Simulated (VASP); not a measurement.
```
CELL_PARAMETERS angstrom
      1.65208    -2.79273     0.00000
      1.65208     2.79273     0.00000
      0.00000     0.00000     5.02526
ATOMIC_POSITIONS crystal
  Zr 0.33333 0.66667 0.25000
  Zr 0.67562 0.34228 0.75000
```

The base run (VASP): PBE GGA, plane waves, VASP's PBE PAW potentials (set 64). Settings: 400 eV cut-off, 12×12×7 Γ-centred mesh, first-order Methfessel-Paxton smearing of 0.10 eV, potentials Zr_sv.

One setting is varied; ΔE counts from the most expensive setting. The base run took about 80 core-seconds. Costs are core time on shared hosts, one run each; read them as rough ratios.

Pressures at a finite cut-off, here 400 eV, hold a Pulay part, which wasn't tested here.

```json
[
 {"setting": "KPOINTS 1×1×1 Γ-centred mesh", "cost over the base run": "about 1/30", "electronic steps": "14", "ΔE (meV/atom)": "1328.1", "pressure (GPa)": "35.31"},
 {"setting": "KPOINTS 2×2×1 Γ-centred mesh", "cost over the base run": "about 1/30", "electronic steps": "11", "ΔE (meV/atom)": "-541.4", "pressure (GPa)": "-3.58"},
 {"setting": "KPOINTS 5×5×3 Γ-centred mesh", "cost over the base run": "about 1/8", "electronic steps": "12", "ΔE (meV/atom)": "-6.9", "pressure (GPa)": "0.92"},
 {"setting": "KPOINTS 7×7×4 Γ-centred mesh", "cost over the base run": "about 1/4", "electronic steps": "12", "ΔE (meV/atom)": "-1.0", "pressure (GPa)": "0.79"},
 {"setting": "KPOINTS 11×11×6 Γ-centred mesh", "cost over the base run": "within a factor of 2", "electronic steps": "12", "ΔE (meV/atom)": "-0.9", "pressure (GPa)": "0.81"},
 {"setting": "base run", "cost over the base run": "reference", "electronic steps": "12", "ΔE (meV/atom)": "2.5", "pressure (GPa)": "0.90"},
 {"setting": "KPOINTS 14×14×8 Γ-centred mesh", "cost over the base run": "within a factor of 2", "electronic steps": "12", "ΔE (meV/atom)": "0.6", "pressure (GPa)": "0.91"},
 {"setting": "KPOINTS 16×16×9 Γ-centred mesh", "cost over the base run": "about 2 times", "electronic steps": "12", "ΔE (meV/atom)": "0.0", "pressure (GPa)": "0.91"}
]
```

Left out are runs that failed, have no time on record or changed the cell.

The compound is Zr in the hcp structure. The cell was not relaxed at this level, it is distorted from the ideal structure.
